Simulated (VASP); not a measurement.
All values below come from PBE GGA, VASP's PBE PAW potentials (set 64) (plane waves; VASP).

A VASP calculation is set up with these files.

**INCAR**
```
ALGO = Normal
EDIFF = 1E-6
ENCUT = 400
GGA = PE
ISIF = 2
ISMEAR = 0
LASPH = .TRUE.
LCHARG = .FALSE.
LMAXMIX = 4
LREAL = .FALSE.
LWAVE = .FALSE.
NELECT = 24.02
NELM = 100
PREC = Accurate
SIGMA = 0.05
SYSTEM = TiSe2
```

**KPOINTS**
```
Automatic mesh
0
Gamma
9 9 5
0 0 0
```

File POSCAR:
```
TiSe2
1
    1.7700000000    -3.0657300000     0.0000000000
    1.7700000000     3.0657300000     0.0000000000
    0.0000000000     0.0000000000     6.0100000000
Ti Se
1 2
Direct
  0.0000000000   0.0000000000   0.0000000000
  0.3333330000   0.6666670000   0.2550000000
  0.6666670000   0.3333330000   0.7450000000
```

POTCAR, in this order: Ti_sv Se (PBE.64 set). Program: vasp_std.

Output

### OUTCAR
```
 ion  position               nearest neighbor table
   1  0.000  0.000  0.000-   2 2.55   3 2.55   3 2.55   2 2.55   3 2.55   2 2.55
   2  0.333  0.667  0.255-   1 2.55   1 2.55   1 2.55
   3  0.667  0.333  0.745-   1 2.55   1 2.55   1 2.55
  LATTYP: Found a hexagonal cell.
 ALAT       =     3.5400000611
 C/A-ratio  =     1.6977400837
 Subroutine PRICEL returns:
 Original cell was already a primitive cell.
 Subroutine GETGRP returns: Found 12 space group operations
The static configuration has the point symmetry D_3d.
The dynamic configuration has the point symmetry D_3d.
 Subroutine INISYM returns: Found 12 space group operations
 Subroutine IBZKPT returns following result:
 Found     50 irreducible k-points:

 Following reciprocal coordinates:
            Coordinates               Weight
  0.000000  0.000000  0.000000      1.000000
  0.111111  0.000000  0.000000      6.000000
  0.222222  0.000000  0.000000      6.000000
  0.333333  0.000000  0.000000      6.000000
  0.444444  0.000000  0.000000      6.000000
  0.111111  0.111111  0.000000      6.000000
  0.222222  0.111111  0.000000     12.000000
  0.333333  0.111111  0.000000     12.000000
  0.444444  0.111111  0.000000      6.000000
  0.222222  0.222222  0.000000      6.000000
  0.333333  0.222222  0.000000     12.000000
  0.333333  0.333333  0.000000      2.000000
  0.000000  0.000000  0.200000      2.000000
  0.111111  0.000000  0.200000      6.000000
  0.000000  0.111111  0.200000      6.000000
  0.222222  0.000000  0.200000      6.000000
  0.000000  0.222222  0.200000      6.000000
  0.333333  0.000000  0.200000      6.000000
  0.000000  0.333333  0.200000      6.000000
  0.444444  0.000000  0.200000      6.000000
  0.000000  0.444444  0.200000      6.000000
  0.111111  0.111111  0.200000     12.000000
...
```

OSZICAR:
```
       N       E                     dE             d eps       ncg     rms          rms(c)
DAV:   1     0.173523604840E+03    0.17352E+03   -0.10123E+04  1600   0.121E+03
DAV:   2    -0.552516693040E+01   -0.17905E+03   -0.17717E+03  1824   0.332E+02
DAV:   3    -0.207446381167E+02   -0.15219E+02   -0.14881E+02  2456   0.915E+01
DAV:   4    -0.211202097772E+02   -0.37557E+00   -0.37542E+00  1968   0.146E+01
DAV:   5    -0.211384893789E+02   -0.18280E-01   -0.18279E-01  2496   0.251E+00    0.125E+01
DAV:   6    -0.197351694903E+02    0.14033E+01   -0.46942E+01  2144   0.487E+01    0.115E+01
DAV:   7    -0.183952032993E+02    0.13400E+01   -0.30197E+01  2264   0.357E+01    0.500E+00
DAV:   8    -0.181421617315E+02    0.25304E+00   -0.43866E+00  1984   0.152E+01    0.224E+00
DAV:   9    -0.180801073565E+02    0.62054E-01   -0.52267E-01  1992   0.530E+00    0.447E-01
DAV:  10    -0.180815461875E+02   -0.14388E-02   -0.28903E-02  1984   0.131E+00    0.252E-01
DAV:  11    -0.180820510577E+02   -0.50487E-03   -0.25224E-02  2320   0.998E-01    0.228E-01
DAV:  12    -0.180810260308E+02    0.10250E-02   -0.61429E-03  2200   0.507E-01    0.448E-02
DAV:  13    -0.180810420747E+02   -0.16044E-04   -0.78643E-05  1736   0.735E-02    0.288E-02
DAV:  14    -0.180810260689E+02    0.16006E-04   -0.90893E-05  2456   0.581E-02    0.652E-03
DAV:  15    -0.180810264309E+02   -0.36200E-06   -0.23130E-06  1584   0.110E-02
   1 F= -.18081026E+02 E0= -.18080274E+02  d E =-.150462E-02
```

### OUTCAR
```
------------------------ aborting loop because EDIFF is reached ----------------------------------------
  FORCE on cell =-STRESS in cart. coord.  units (eV):
  Direction    XX          YY          ZZ          XY          YZ          ZX
  --------------------------------------------------------------------------------------
  Total        0.4858172      0.4858172      1.0513689     -0.0000000      0.0000000      0.0000000
  in kB       11.9336096     11.9336102     25.8258182     -0.0000000      0.0000000      0.0000000
  external PRESSURE =      16.5643460 kB  Pullay stress =       0.0000000 kB
  volume of cell :       65.22
      direct lattice vectors                 reciprocal lattice vectors
     1.770000000 -3.065730000  0.000000000     0.282485876 -0.163093293  0.000000000
     1.770000000  3.065730000  0.000000000     0.282485876  0.163093293  0.000000000
     0.000000000  0.000000000  6.010000000     0.000000000  0.000000000  0.166389351
  FREE ENERGIE OF THE ION-ELECTRON SYSTEM (eV)
  ---------------------------------------------------
  free  energy   TOTEN  =       -18.0810264309 eV

  energy  without entropy=      -18.0795218093  energy(sigma->0) =      -18.08027412
```
(Selected blocks of OUTCAR.)

OUTCAR:
```
 val. band max:        4.7995206978   @ k =   0.0000   0.4444   0.2000

 cond. band min:       4.8229841826   @ k =   0.0000   0.3333   0.4000


 Fermi energy:         4.8161983095

 k-point     1 :       0.0000    0.0000    0.0000
  band No.  band energies     occupation
      1     -52.8296      2.00000
      2     -29.0598      2.00000
      3     -29.0551      2.00000
      4     -29.0551      2.00000
      5      -9.1745      2.00000
      6      -7.7562      2.00000
      7      -0.5648      2.00000
      8       2.4559      2.00000
      9       2.4559      2.00000
     10       4.9424      0.00036
     11       5.2298      0.00000
     12       5.2298      0.00000
     13       5.2302      0.00000
     14       5.2302      0.00000
     15       5.4265      0.00000
     16       8.0752      0.00000

 k-point     2 :       0.1111    0.0000    0.0000
  band No.  band energies     occupation
      1     -52.8293      2.00000
      2     -29.0654      2.00000
      3     -29.0576      2.00000
      4     -29.0575      2.00000
      5      -9.0433      2.00000
      6      -7.7121      2.00000
      7      -0.3889      2.00000
      8       2.1543      2.00000
      9       2.4917      2.00000
     10       3.9727      2.00000
     11       4.5123      2.00000
     12       4.8722      0.11323
     13       5.2907      0.00000
     14       5.7978      0.00000
     15       5.8359      0.00000
     16       7.7624      0.00000

 k-point     3 :       0.2222    0.0000    0.0000
  band No.  band energies     occupation
      1     -52.8272      2.00000
      2     -29.0913      2.00000
      3     -29.0633      2.00000
      4     -29.0520      2.00000
      5      -8.6789      2.00000
      6      -7.6009      2.00000
      7       0.1111      2.00000
      8       1.5331      2.00000
      9       2.3329      2.00000
     10       2.5573      2.00000
     11       3.8969      2.00000
     12       4.2475      2.00000
     13       5.1338      0.00000
...
```

The cell is charged, with a uniform compensating background.

The compound is TiSe2 in the 1T layered structure. The cell was not relaxed at this level. The run is one of a series of settings (ISMEAR = 0, NELECT = 24.02, SIGMA = 0.05 against the base run), some of them coarse on purpose.
